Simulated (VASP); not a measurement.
# LuSe (Immm) in VASP: single point with PBEsol

Aim: the single point of LuSe with PBEsol.

All numbers are computed with VASP 6.6.1; they aren't measurements. Logs are shortened: lines on timing, memory, paths and dates and some standing lists are left out, and cuts for length are marked.

## 1. The cell of the first run

The structure is orthorhombic, space group Immm (No. 71). Conventional cell: a = 3.729 Å, b = 3.912 Å, c = 5.552 Å, α = 90.00°, β = 90.00°, γ = 90.00°. Lu (site symmetry mmm) has 6 Se at 2.70 to 2.78 Å and 12 Lu at 3.73 to 3.91 Å within 4.0 Å. Within 4.0 Å of Se (site symmetry mmm) lie 6 Lu at 2.70 to 2.78 Å and 12 Se at 3.73 to 3.91 Å.

## 2. Single point, PBEsol

Input file INCAR:

```
SYSTEM = LuSe
PREC     = Accurate       ! precision mode
ENCUT    = 520            ! plane-wave cutoff, eV
EDIFF    = 1E-6           ! SCF threshold, eV
ISMEAR   = 0              ! smearing method
SIGMA    = 0.15           ! smearing width, eV
LREAL    = .FALSE.        ! projectors in reciprocal space
LASPH    = .TRUE.         ! aspherical terms in the spheres
NELM     = 100            ! most SCF steps
ALGO     = Normal         ! electronic algorithm
ISIF     = 2              ! what is computed and relaxed
LWAVE    = .FALSE.        ! write WAVECAR
LCHARG   = .FALSE.        ! write CHGCAR
GGA      = PS             ! functional
NBANDS   = 22             ! bands
```

Input file KPOINTS:

```
Automatic mesh
0
G
  14 14 14
  0 0 0
```

Input file POSCAR:

```
LuSe
1.0
   -0.0648143822      2.7016633059      2.7757765395
    2.7016633059     -0.0648143822      2.7757765395
    2.6368489237      2.6368489237      0.0000000000
Lu Se
1 1
Direct
    0.5000000000      0.5000000000      0.5000000000
    0.0000000000      0.0000000000      0.0000000000
```

Potentials or basis: VASP PAW PBE potentials, release 64 (Lu, Se).

Run with:

```
$ cat potpaw_PBE.64/Lu/POTCAR potpaw_PBE.64/Se/POTCAR > POTCAR
$ mpirun -np 1 vasp_std > vasp.out
```

OUTCAR:

```text
SYSTEM = LuSe
   PREC = Accurate
   ENCUT = 520
   EDIFF = 1E-6
   ISMEAR = 0
   LREAL = .FALSE.
   LASPH = .TRUE.
   NELM = 100
   ISIF = 2
   GGA = PS

 ion  position               nearest neighbor table
   1  0.500  0.500  0.500-   2 2.70   2 2.70   2 2.70   2 2.70   2 2.78   2 2.78
   2  0.000  0.000  0.000-   1 2.70   1 2.70   1 2.70   1 2.70   1 2.78   1 2.78

  LATTYP: Found a body centered orthorhombic cell.
 ALAT       =     3.7290675098
 B/A-ratio  =     1.0491604821
 C/A-ratio  =     1.4887242090

  Lattice vectors:

 A1 = (   0.0648143822,  -2.7016633059,  -2.7757765395)
 A2 = (  -0.0648143822,   2.7016633059,  -2.7757765395)
 A3 = (   2.7016633059,  -0.0648143822,   2.7757765395)

Analysis of symmetry for initial positions (statically):
=====================================================================
 Subroutine PRICEL returns:
 Original cell was already a primitive cell.

 Routine SETGRP: Setting up the symmetry group for a
 body centered orthorhombic supercell.

 Subroutine GETGRP returns: Found  8 space group operations
 (whereof  8 operations were pure point group operations)
 out of a pool of  8 trial point group operations.

The static configuration has the point symmetry D_2h.

Analysis of symmetry for dynamics (positions and initial velocities):
=====================================================================
 Subroutine PRICEL returns:
 Original cell was already a primitive cell.

 Routine SETGRP: Setting up the symmetry group for a
 body centered orthorhombic supercell.

 Subroutine GETGRP returns: Found  8 space group operations
 (whereof  8 operations were pure point group operations)
 out of a pool of  8 trial point group operations.

The dynamic configuration has the point symmetry D_2h.

 Subroutine INISYM returns: Found  8 space group operations
 (whereof  8 operations are pure point group operations),
 and found     1 'primitive' translations

----------------------------------------------------------------------------------------

                                     Primitive cell

  volume of cell :      40.4974

  direct lattice vectors                    reciprocal lattice vectors
    -0.064814382  2.701663306  2.775776539    -0.180735237  0.180735237  0.180129774
     2.701663306 -0.064814382  2.775776539     0.180735237 -0.180735237  0.180129774
     2.636848924  2.636848924  0.000000000     0.189620268  0.189620268 -0.180129774

  length of vectors
     3.874031611  3.874031611  3.729067510     0.312693439  0.312693439  0.323045550

  position of ions in fractional coordinates (direct lattice)
     0.500000000  0.500000000  0.500000000
[... 79 lines left out ...]
   LREAL  =      F    real-space projection
   EDIFFG = 0.1E-04   stopping-criterion for IOM
   NSW    =      0    number of steps for IOM
   IBRION =     -1    ionic relax: 0-MD 1-quasi-New 2-CG
   NFREE  =      0    steps in history (QN), initial steepest desc. (CG)
   ISIF   =      2    stress and relaxation
   ISYM   =      2    0-nonsym 1-usesym 2-fastsym
   POTIM  = 0.5000    time-step for ionic-motion
   TEBEG  =    0.0;   TEEND  =   0.0 temperature during run
   PSTRESS=    0.0 pullay stress
   NELECT =      31.0000    total number of electrons
   NUPDOWN=      -1.0000    fix difference up-down
   EMIN   =  10.00;   EMAX   =-10.00  energy-range for DOS
   EFERMI =   0.00;   METHOD = LEGACY
   ISMEAR =     0;   SIGMA  =   0.15  broadening in eV -4-tet -1-fermi 0-gaus
   EFERMI_NEDOS =   21; number of points for ismear=-14 and -15
   IALGO  =     38    algorithm
   IMIX   =      4    mixing-type and parameters
     AMIX     =   0.40;   BMIX     =  1.00
     AMIX_MAG =   1.60;   BMIX_MAG =  1.00
  volume/ion in A,a.u.               =      20.25       136.64
  Fermi-wavevector in a.u.,A,eV,Ry     =   1.497568  2.829992 30.513903  2.242709
  Thomas-Fermi vector in A             =   2.609439
   LORBIT       =      0    0 simple, 1 ext, 2 COOP (PROOUT), +10 PAW based schemes
   GGA     = PS    functional components
   LHFCALC =     F    Hartree Fock is set to
   AEXX    =    0.0000 exact exchange contribution
   IVDW    =     0    specifies the selected vdW correction
   LEPSILON=     F    determine dielectric tensor
   LRPA    =     F    only Hartree local field effects (RPA)
 non-spin polarized calculation
 Gauss-broadening in eV      SIGMA  =   0.15
  energy-cutoff  :      520.00
  volume of cell :       40.50
 maximum number of plane-waves:      1109
 NGX is ok and might be reduce to    30
   NGX = 15   NGY = 15   NGZ = 13

 number of electron      30.9999996 magnetization

 Free energy of the ion-electron system (eV)
  ---------------------------------------------------
  ext. energy  EPLUGINS =         0.00000000
  ---------------------------------------------------
  free energy    TOTEN  =       -11.96810643 eV

  energy without entropy =      -11.95789137  energy(sigma->0) =      -11.96299890

 E-fermi :   6.1743     XC(G=0): -11.5957

 val. band max:        6.1687241731   @ k =   0.0714   0.0714   0.2143
 cond. band min:       6.1749075416   @ k =   0.1429  -0.0000   0.0000
 fundamental gap:      0.0061833685
 Fermi energy:         6.1742744395

 k-point     1 :       0.0000    0.0000    0.0000
  band No.  band energies     occupation
      1     -50.9386      2.00000
      2     -21.6436      2.00000
      3     -21.6209      2.00000
      4     -21.6013      2.00000
      5      -9.9444      2.00000
      6       0.0791      2.00000
[... 589 lines left out ...]
     21      11.7106      0.00000
     22      13.9316      0.00000

 [... further k-points ...]

------------------------ aborting loop because EDIFF is reached ----------------------------------------

  FORCE on cell =-STRESS in cart. coord.  units (eV):
  Direction    XX          YY          ZZ          XY          YZ          ZX
  --------------------------------------------------------------------------------------
  -------------------------------------------------------------------------------------
  Total        2.2791549      2.2791549      0.3784623      0.1428386      0.0000000      0.0000000
  in kB       90.1690530     90.1690530     14.9729124      5.6510523      0.0000000      0.0000000
  external PRESSURE =      65.1036728 kB  Pullay stress =       0.0000000 kB

 VOLUME and BASIS-vectors are now :
 -----------------------------------------------------------------------------
  energy-cutoff  :      520.00
  volume of cell :       40.50
      direct lattice vectors                 reciprocal lattice vectors
    -0.064814382  2.701663306  2.775776539    -0.180735237  0.180735237  0.180129774
     2.701663306 -0.064814382  2.775776539     0.180735237 -0.180735237  0.180129774
     2.636848924  2.636848924  0.000000000     0.189620268  0.189620268 -0.180129774

 POSITION                                       TOTAL-FORCE (eV/Angst)
 -----------------------------------------------------------------------------------
      2.63685      2.63685      2.77578         0.000000      0.000000     -0.000000
      0.00000      0.00000      0.00000         0.000000      0.000000      0.000000
 -----------------------------------------------------------------------------------
    total drift:                                0.000000     -0.000000      0.000000

  FREE ENERGIE OF THE ION-ELECTRON SYSTEM (eV)
  ---------------------------------------------------
  free  energy   TOTEN  =       -11.9681064325 eV

  energy  without entropy=      -11.9578913665  energy(sigma->0) =      -11.96299890
```

stdout:

```text
POSCAR found type information on POSCAR LuSe
 POSCAR found :  2 types and       2 ions
 scaLAPACK will be used
 -----------------------------------------------------------------------------
|                                                                             |
|                                                                             |
|     You enforced a specific xc type in the INCAR file but a different       |
|     I HOPE YOU KNOW WHAT YOU ARE DOING!                                     |
|                                                                             |
 -----------------------------------------------------------------------------

 LDA part: xc-table for (Slater+PW92), standard interpolation
 POSCAR, INCAR and KPOINTS ok, starting setup
 FFT: planning ... GRIDC
 FFT: planning ... GRID_SOFT
 FFT: planning ... GRID
 WAVECAR not read
 entering main loop
```

Wall time 2.7 min (1 thread of Intel Xeon 6975P-C (Granite Rapids), shared host); peak memory 0.51 GiB.

What came out:

```yaml
Free_energy: -11.9681 eV
Pressure: 6.5 GPa
Band_gap_on_the_k_mesh: zero (an odd number of electrons rules out a gap without spin polarisation)
```

Stress tensor (GPa, compression positive):
```
9.02 0.57 0.00
0.57 9.02 0.00
0.00 0.00 1.50
```

Levels at points of the mesh, in eV from the Fermi level:
```
           k point  band 14  band 15  band 16  band 17  band 18  band 19
(0.00, 0.00, 0.00)    -2.84    -2.58    -0.52    -0.47     0.10     0.42
(0.50, 0.00, 0.00)    -5.33    -5.06     1.87     2.48     3.00     3.01
(0.50, 0.50, 0.00)    -4.05    -3.62    -2.62     1.58     2.07     4.10
(0.00, 0.00, 0.50)    -5.54    -5.32     1.70     2.71     2.76     3.50
(0.50, 0.00, 0.50)    -4.00    -3.99    -2.62     1.42     2.13     3.94
```

Caveat: the stress differs along the axes, from 1 to 9 GPa; the PAW data sets were made with another functional, which shifts forces and pressure a little; spin-orbit coupling is left out, which moves the levels of the heavy elements.
